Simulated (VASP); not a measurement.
# Hf in VASP: relaxation of the atoms with PBE

Aim: the relaxation of the atoms of Hf with PBE.

All numbers are computed with VASP 6.6.1; they aren't measurements. Logs are shortened: lines on timing, memory, paths and dates and some standing lists are left out, and cuts for length are marked.

**1. The cell of the first run**

The cell holds a slab with vacuum, 4 atoms: a = 3.203 Å, b = 3.203 Å, c = 20.609 Å, α = 90.00°, β = 90.00°, γ = 120.00°.

**2. Relaxation of the atoms, PBE**

Contents of INCAR:

```
SYSTEM = Hf
  PREC = Accurate
  ENCUT = 520
  EDIFF = 1E-7
  ISMEAR = -1
  SIGMA = 0.1
  LREAL = .FALSE.
  LASPH = .TRUE.
  NELM = 80
  ALGO = Normal
  ISIF = 2
  LWAVE = .FALSE.
  LCHARG = .FALSE.
  LDIPOL = .TRUE.
  IDIPOL = 3
  DIPOL = 0.5 0.5 0.500
  GGA = PE
  IBRION = 2
  NSW = 60
  EDIFFG = -0.01
```

Contents of KPOINTS:

```
regular mesh
0
G
  12 12 1
  0 0 0
```

Contents of POSCAR:

```
Hf
1.0
    3.2032284299      0.0000000000      0.0000000000
   -1.6016142150      2.7740771944      0.0000000000
    0.0000000000      0.0000000000     20.6094000000
Hf
4
Direct
    0.8333333330      0.1666666670      0.3153890305
    0.1666666670      0.8333333330      0.4384630104
    0.8333333330      0.1666666670      0.5615369896
    0.1666666670      0.8333333330      0.6846109695
```

Potentials or basis: VASP PAW PBE potentials, release 64 (Hf_pv).

Command:

```
> cat potpaw_PBE.64/Hf_pv/POTCAR > POTCAR
> mpirun -np 1 vasp_std > vasp.out
```

OUTCAR:

```text
SYSTEM = Hf
   PREC = Accurate
   ENCUT = 520
   EDIFF = 1E-7
   ISMEAR = -1
   LREAL = .FALSE.
   LASPH = .TRUE.
   NELM = 80
   ISIF = 2
   GGA = PE
   IBRION = 2
   NSW = 60
   EDIFFG = -0.01

 ion  position               nearest neighbor table
   1  0.833  0.167  0.315-   2 3.14   2 3.14   2 3.14
   2  0.167  0.833  0.438-   3 3.14   3 3.14   3 3.14   1 3.14   1 3.14   1 3.14
   3  0.833  0.167  0.562-   2 3.14   2 3.14   2 3.14   4 3.14   4 3.14   4 3.14
   4  0.167  0.833  0.685-   3 3.14   3 3.14   3 3.14

  LATTYP: Found a hexagonal cell.
 ALAT       =     3.2032284299
 C/A-ratio  =     6.4339463922

  Lattice vectors:

 A1 = (   3.2032284299,   0.0000000000,   0.0000000000)
 A2 = (  -1.6016142150,   2.7740771944,   0.0000000000)
 A3 = (   0.0000000000,   0.0000000000,  20.6094000000)

Analysis of symmetry for initial positions (statically):
=====================================================================
 Subroutine PRICEL returns:
 Original cell was already a primitive cell.

 Routine SETGRP: Setting up the symmetry group for a
 hexagonal supercell.

 Subroutine GETGRP returns: Found 12 space group operations
 (whereof  4 operations were pure point group operations)
 out of a pool of 24 trial point group operations.

The static configuration has the point symmetry C_2h.
 The point group associated with its full space group is D_3d.

Analysis of symmetry for dynamics (positions and initial velocities):
=====================================================================
 Subroutine PRICEL returns:
 Original cell was already a primitive cell.

 Routine SETGRP: Setting up the symmetry group for a
 hexagonal supercell.

 Subroutine GETGRP returns: Found 12 space group operations
 (whereof  4 operations were pure point group operations)
 out of a pool of 24 trial point group operations.

The dynamic configuration has the point symmetry C_2h.
 The point group associated with its full space group is D_3d.

 Subroutine INISYM returns: Found 12 space group operations
 (whereof  4 operations are pure point group operations),
 and found     1 'primitive' translations

----------------------------------------------------------------------------------------

                                     Primitive cell

  volume of cell :     183.1352

  direct lattice vectors                    reciprocal lattice vectors
     3.203228430  0.000000000  0.000000000     0.312185041  0.180240118  0.000000000
    -1.601614215  2.774077194  0.000000000     0.000000000  0.360480235  0.000000000
     0.000000000  0.000000000 20.609400000     0.000000000  0.000000000  0.048521548

  length of vectors
     3.203228430  3.203228430 20.609400000     0.360480235  0.360480235  0.048521548

  position of ions in fractional coordinates (direct lattice)
     0.833333333  0.166666667  0.315389031
     0.166666667  0.833333333  0.438463010
     0.833333333  0.166666667  0.561536990
     0.166666667  0.833333333  0.684610969

  ion indices of the primitive-cell ions
   primitive index   ion index
                 1           1
                 2           2
                 3           3
                 4           4

----------------------------------------------------------------------------------------

 KPOINTS: regular mesh

Automatic generation of k-mesh.
 Grid dimensions read from file:
 generate k-points for:   12   12    1

 Generating k-lattice:

  Cartesian coordinates                     Fractional coordinates (reciprocal lattice)
     0.026015420  0.015020010  0.000000000     0.083333333 -0.000000000  0.000000000
     0.000000000  0.030040020  0.000000000     0.000000000  0.083333333  0.000000000
     0.000000000  0.000000000  0.048521548     0.000000000  0.000000000  1.000000000

  Length of vectors
     0.030040020  0.030040020  0.048521548

  Shift w.r.t. Gamma in fractional coordinates (k-lattice)
     0.000000000  0.000000000  0.000000000

 Subroutine IBZKPT returns following result:
 ===========================================

 Found     19 irreducible k-points:

 Following reciprocal coordinates:
            Coordinates               Weight
  0.000000  0.000000  0.000000      1.000000
  0.083333  0.000000  0.000000      6.000000
  0.166667  0.000000  0.000000      6.000000
  0.250000  0.000000  0.000000      6.000000
  0.333333  0.000000  0.000000      6.000000
  0.416667  0.000000  0.000000      6.000000
[... 11 lines left out ...]
  0.333333  0.250000  0.000000     12.000000
  0.333333  0.333333  0.000000      2.000000
   k-points           NKPTS =     19   k-points in BZ     NKDIM =     19   number of bands    NBANDS=     24
   number of dos      NEDOS =    301   number of ions     NIONS =      4
   total plane-waves  NPLWV =  92160
   dimension x,y,z NGX =    24 NGY =   24 NGZ =  160
   dimension x,y,z NGXF=    48 NGYF=   48 NGZF=  320
   ions per type =               4
   NGX,Y,Z   is equivalent  to a cutoff of  12.46, 12.46, 12.91 a.u.
   NGXF,Y,Z  is equivalent  to a cutoff of  24.91, 24.91, 25.81 a.u.
 SYSTEM =  Hf
   PREC   = accura    normal or accurate (medium, high low for compatibility)
   ISTART =      0    job   : 0-new  1-cont  2-samecut
   ICHARG =      2    charge: 1-file 2-atom 10-const
   ISPIN  =      1    spin polarized calculation?
   LNONCOLLINEAR =      F non collinear calculations
   LSORBIT =      F    spin-orbit coupling
   LASPH  =      T    aspherical Exc in radial PAW
   ENCUT  =  520.0 eV  38.22 Ry    6.18 a.u.   5.96  5.96 38.32*2*pi/ulx,y,z
   NELM   =     80;   NELMIN=  2; NELMDL= -5     # of ELM steps
   EDIFF  = 0.1E-06   stopping-criterion for ELM
   LREAL  =      F    real-space projection
   EDIFFG = -.1E-01   stopping-criterion for IOM
   NSW    =     60    number of steps for IOM
   IBRION =      2    ionic relax: 0-MD 1-quasi-New 2-CG
   NFREE  =      1    steps in history (QN), initial steepest desc. (CG)
   ISIF   =      2    stress and relaxation
   ISYM   =      2    0-nonsym 1-usesym 2-fastsym
   POTIM  = 0.5000    time-step for ionic-motion
   TEBEG  =    0.0;   TEEND  =   0.0 temperature during run
   PSTRESS=    0.0 pullay stress
   NELECT =      40.0000    total number of electrons
   NUPDOWN=      -1.0000    fix difference up-down
   EMIN   =  10.00;   EMAX   =-10.00  energy-range for DOS
   EFERMI =   0.00;   METHOD = LEGACY
   ISMEAR =    -1;   SIGMA  =   0.10  broadening in eV -4-tet -1-fermi 0-gaus
   EFERMI_NEDOS =   21; number of points for ismear=-14 and -15
   IALGO  =     38    algorithm
   IMIX   =      4    mixing-type and parameters
     AMIX     =   0.40;   BMIX     =  1.00
     AMIX_MAG =   1.60;   BMIX_MAG =  1.00
  volume/ion in A,a.u.               =      45.78       308.96
  Fermi-wavevector in a.u.,A,eV,Ry     =   0.985911  1.863101 13.225133  0.972020
  Thomas-Fermi vector in A             =   2.117253
   LORBIT       =      0    0 simple, 1 ext, 2 COOP (PROOUT), +10 PAW based schemes
   GGA     = PE    functional components
   LHFCALC =     F    Hartree Fock is set to
   AEXX    =    0.0000 exact exchange contribution
   IVDW    =     0    specifies the selected vdW correction
   LEPSILON=     F    determine dielectric tensor
   LRPA    =     F    only Hartree local field effects (RPA)
 conjugate gradient relaxation of ions
 non-spin polarized calculation
  energy-cutoff  :      520.00
  volume of cell :      183.14
 maximum number of plane-waves:      4986
 NGX is ok and might be reduce to    24
   NGX = 11   NGY = 11   NGZ = 77

--------------------------------------- Ionic step        1  -------------------------------------------

 number of electron      40.0000010 magnetization

 Free energy of the ion-electron system (eV)
  ---------------------------------------------------
  ext. energy  EPLUGINS =         0.00000000
  ---------------------------------------------------
  free energy    TOTEN  =       -37.74308883 eV

  energy without entropy =      -37.53342880  energy(sigma->0) =      -37.63825881

------------------------ aborting loop because EDIFF is reached ----------------------------------------

  FORCE on cell =-STRESS in cart. coord.  units (eV):
  Direction    XX          YY          ZZ          XY          YZ          ZX
  --------------------------------------------------------------------------------------
  -------------------------------------------------------------------------------------
  Total       -2.4392661     -2.4392661     -2.6024604      0.0000000      0.0000000     -0.0000000
  in kB      -21.3401743    -21.3401743    -22.7678964      0.0000000      0.0000000     -0.0000000
  external PRESSURE =     -21.8160817 kB  Pullay stress =       0.0000000 kB
[... 95 lines left out ...]
  FREE ENERGIE OF THE ION-ELECTRON SYSTEM (eV)
  ---------------------------------------------------
  free  energy   TOTEN  =       -37.8763699582 eV

  energy  without entropy=      -37.6978307072  energy(sigma->0) =      -37.78710033

[... ionic steps 4 to 7 ...]

--------------------------------------- Ionic step        8  -------------------------------------------

 number of electron      40.0000008 magnetization

 dipolmoment           0.000000      0.000000      0.000000 electrons x Angstroem

------------------------ aborting loop because EDIFF is reached ----------------------------------------

  FORCE on cell =-STRESS in cart. coord.  units (eV):
  Direction    XX          YY          ZZ          XY          YZ          ZX
  --------------------------------------------------------------------------------------
  -------------------------------------------------------------------------------------
  Total       -1.0672925     -1.0672925      0.0382166      0.0000000      0.0000000     -0.0000000
  in kB       -9.3373203     -9.3373203      0.3343416      0.0000000      0.0000000     -0.0000000
  external PRESSURE =      -6.1134330 kB  Pullay stress =       0.0000000 kB
[... 61 lines left out ...]
  energy  without entropy=      -37.7065662170  energy(sigma->0) =      -37.79494985

--------------------------------------- Ionic step       10  -------------------------------------------

 number of electron      40.0000006 magnetization

 dipolmoment           0.000000      0.000000     -0.000000 electrons x Angstroem

 Free energy of the ion-electron system (eV)
  ---------------------------------------------------
  ext. energy  EPLUGINS =         0.00000000
  ---------------------------------------------------
  free energy    TOTEN  =       -37.88340128 eV

  energy without entropy =      -37.70724018  energy(sigma->0) =      -37.79532073

 E-fermi :   0.3133     XC(G=0):  -6.4539

 val. band max:        0.3113567891   @ k =   0.0000   0.0000   0.0000
 cond. band min:       0.3296597453   @ k =   0.3333   0.1667   0.0000
 fundamental gap:      0.0183029563
 Fermi energy:         0.3133289051

 k-point     1 :       0.0000    0.0000    0.0000
  band No.  band energies     occupation
      1     -30.7855      2.00000
      2     -30.7156      2.00000
      3     -30.1680      2.00000
      4     -30.1680      2.00000
      5     -30.1670      2.00000
      6     -30.1670      2.00000
[... 502 lines left out ...]
     23       0.5286      0.20817
     24       0.7651      0.02159

------------------------ aborting loop because EDIFF is reached ----------------------------------------

 vacuum level on the upper side and lower side of the slab       (xc-potential included)        -0.243        -0.243

  FORCE on cell =-STRESS in cart. coord.  units (eV):
  Direction    XX          YY          ZZ          XY          YZ          ZX
  --------------------------------------------------------------------------------------
  -------------------------------------------------------------------------------------
  Total       -1.0969664     -1.0969664     -0.0193548      0.0000000      0.0000000      0.0000000
  in kB       -9.5969251     -9.5969251     -0.1693279      0.0000000      0.0000000      0.0000000
  external PRESSURE =      -6.4543927 kB  Pullay stress =       0.0000000 kB

 VOLUME and BASIS-vectors are now :
 -----------------------------------------------------------------------------
  energy-cutoff  :      520.00
  volume of cell :      183.14
      direct lattice vectors                 reciprocal lattice vectors
     3.203228430  0.000000000  0.000000000     0.312185041  0.180240118  0.000000000
    -1.601614215  2.774077194  0.000000000     0.000000000  0.360480235  0.000000000
     0.000000000  0.000000000 20.609400000     0.000000000  0.000000000  0.048521548
[... 10 lines left out ...]
  FREE ENERGIE OF THE ION-ELECTRON SYSTEM (eV)
  ---------------------------------------------------
  free  energy   TOTEN  =       -37.8834012755 eV

  energy  without entropy=      -37.7072401767  energy(sigma->0) =      -37.79532073

 reached required accuracy - stopping structural energy minimisation

 vacuum level on the upper side and lower side of the slab         4.402         4.402
```

Wall time 17 min (1 thread of AMD EPYC 7R43 (Zen 3), shared host); peak memory 0.27 GiB.

What came out:

| Property | Result |
| --- | --- |
| Free energy | -37.8834 eV |
| Energy gained by relaxing | 35.1 meV/atom |
| Ionic steps | 10 |
| Band gap on the k mesh | zero (bands 20 and 21 overlap by 1.51 eV) |

The path:
| step | energy change (eV) | largest force (eV/Å) | pressure (GPa) |
| --- | --- | --- | --- |
| 1 | 0.0000 | 0.8208 | -2.18 |
| 2 | -0.0848 | 0.4959 | -1.83 |
| 3 | -0.1333 | 0.0967 | -1.07 |
| 4 | -0.1333 | 0.1044 | -1.10 |
| 5 | -0.1352 | 0.0861 | -1.03 |
| 6 | -0.1390 | 0.0544 | -0.81 |
| 7 | -0.1385 | 0.0875 | -0.36 |
| 8 | -0.1401 | 0.0403 | -0.61 |
| 9 | -0.1402 | 0.0255 | -0.67 |
| 10 | -0.1403 | 0.0010 | -0.65 |

Final structure:
```
Hf
1.0
     3.20323    0.00000    0.00000
    -1.60161    2.77408    0.00000
     0.00000    0.00000   20.60940
Hf
4
Direct
  0.83333 0.16667 0.32094
  0.16667 0.83333 0.43536
  0.83333 0.16667 0.56464
  0.16667 0.83333 0.67906
```

Caveat: the highest band is partly filled, so the run has too few bands; spin-orbit coupling is left out, which moves the levels of the heavy elements.
